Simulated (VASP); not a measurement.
Output of a VASP run:

File OSZICAR:
```
       N       E                     dE             d eps       ncg     rms          rms(c)
DAV:   1     0.102529708966E+03    0.10253E+03   -0.82938E+03  3384   0.944E+02
DAV:   2    -0.515673684340E+01   -0.10769E+03   -0.10261E+03  3590   0.256E+02
DAV:   3    -0.731093949079E+01   -0.21542E+01   -0.21465E+01  3864   0.403E+01
DAV:   4    -0.731803338964E+01   -0.70939E-02   -0.70932E-02  3600   0.234E+00
DAV:   5    -0.731809741654E+01   -0.64027E-04   -0.64026E-04  3792   0.231E-01    0.761E+00
DAV:   6    -0.667306729350E+01    0.64503E+00   -0.20329E+00  3546   0.163E+01    0.474E+00
DAV:   7    -0.665598686626E+01    0.17080E-01   -0.19170E-02  3600   0.109E+00    0.269E+00
DAV:   8    -0.664847891657E+01    0.75079E-02   -0.77892E-04  3642   0.267E-01    0.414E-01
DAV:   9    -0.664848634620E+01   -0.74296E-05   -0.20184E-05  3762   0.329E-02    0.387E-02
DAV:  10    -0.664849456269E+01   -0.82165E-05   -0.10996E-06  2790   0.115E-02    0.123E-02
DAV:  11    -0.664849793341E+01   -0.33707E-05   -0.13032E-06  2944   0.119E-02    0.795E-04
DAV:  12    -0.664849789581E+01    0.37599E-07   -0.50047E-08  1944   0.193E-03
   1 F= -.66484979E+01 E0= -.66477279E+01  d E =-.153996E-02  mag=    -0.0000     0.0000     0.0000
```

### OUTCAR
```
------------------------ aborting loop because EDIFF is reached ----------------------------------------
  FORCE on cell =-STRESS in cart. coord.  units (eV):
  Direction    XX          YY          ZZ          XY          YZ          ZX
  --------------------------------------------------------------------------------------
  Total       -1.0237649     -1.0237649     -0.8021370      0.0000000      0.0000000      0.0000000
  in kB      -47.1714678    -47.1714664    -36.9596362      0.0000000      0.0000000      0.0000000
  external PRESSURE =     -43.7675235 kB  Pullay stress =       0.0000000 kB
  volume of cell :       34.77
      direct lattice vectors                 reciprocal lattice vectors
     2.922300000  0.000000000  0.000000000     0.342196215  0.197567080  0.000000000
    -1.461150000  2.530786000  0.000000000     0.000000000  0.395134160  0.000000000
     0.000000000  0.000000000  4.701660000     0.000000000  0.000000000  0.212690837
 POSITION                                       TOTAL-FORCE (eV/Angst)
 -----------------------------------------------------------------------------------
     -0.00000      1.68719      1.17542         0.000000      0.000000      0.000000
      1.46115      0.84359      3.52625        -0.000000     -0.000000     -0.000000
 -----------------------------------------------------------------------------------
    total drift:                                0.000000      0.000000     -0.000000
  FREE ENERGIE OF THE ION-ELECTRON SYSTEM (eV)
  ---------------------------------------------------
  free  energy   TOTEN  =        -6.6484978958 eV

  energy  without entropy=       -6.6469579312  energy(sigma->0) =       -6.64772791

 total charge

# of ion       s       p       d       tot
------------------------------------------
    1        0.415   0.287   9.135   9.836
    2        0.415   0.287   9.135   9.836
--------------------------------------------------
tot          0.829   0.574  18.269  19.672

 magnetization (x)

# of ion       s       p       d       tot
------------------------------------------
    1        0.000   0.000  -0.000  -0.000
    2        0.000   0.000   0.000   0.000
--------------------------------------------------
tot          0.000   0.000  -0.000  -0.000

 magnetization (y)

# of ion       s       p       d       tot
------------------------------------------
    1       -0.000   0.000   0.000  -0.000
    2       -0.000  -0.000   0.000  -0.000
--------------------------------------------------
tot         -0.000   0.000   0.000  -0.000

 magnetization (z)

# of ion       s       p       d       tot
------------------------------------------
    1        0.000   0.000   0.000   0.000
    2        0.000   0.000   0.000   0.000
--------------------------------------------------
tot          0.000   0.000   0.000   0.000

 Ion:    1  E_soc:     -0.0541637

 Ion:    2  E_soc:     -0.0541637
```
(Selected blocks of OUTCAR.)

File POSCAR:
```
Ag
1
    2.9223000000     0.0000000000     0.0000000000
   -1.4611500000     2.5307860000     0.0000000000
    0.0000000000     0.0000000000     4.7016600000
Ag
2
Direct
  0.3333330000   0.6666670000   0.2500000000
  0.6666670000   0.3333330000   0.7500000000
```

Q: Reconstruct the remaining input files.

A: This is not unique; one that fits is the input of the run itself, PBEsol GGA with spin-orbit coupling, plane waves, VASP's PBE PAW potentials (set 64).

INCAR:
```
LASPH = T
GGA_COMPAT = F
LREAL = F   # projection in real space or not
LMAXMIX = 4
NELM = 100   # most electronic steps
GGA = PS
EDIFF = 1E-6   # SCF stop (eV)
MAGMOM = 6*0.0
LSORBIT = T
ISIF = 2
SYSTEM = Ag
LWAVE = F
LNONCOLLINEAR = T
LCHARG = F
SIGMA = 0.05
ISMEAR = 0
ENCUT = 300   # plane-wave cut-off (eV)
LORBIT = 11   # lm-projected
PREC = Accurate
ALGO = Normal   # blocked Davidson
```

**KPOINTS**
```
Automatic
0
gamma
10 10 6
0 0 0
```

POTCAR, in this order: Ag (PBE.64 set). Program: vasp_ncl.

At this cut-off the stress carries a Pulay error, which pulls relaxed volumes low.

The structure comes from a computed database's Ag entry (P6_3/mmc); how it stands against other phases isn't given here. The cell was not relaxed at this level. The run is one of a series of settings (GGA_COMPAT = .FALSE., LNONCOLLINEAR = .TRUE., LSORBIT = .TRUE., MAGMOM = 0.0 0.0 0.0 0.0 0.0 0.0, program vasp_ncl against the base run), some of them coarse on purpose.
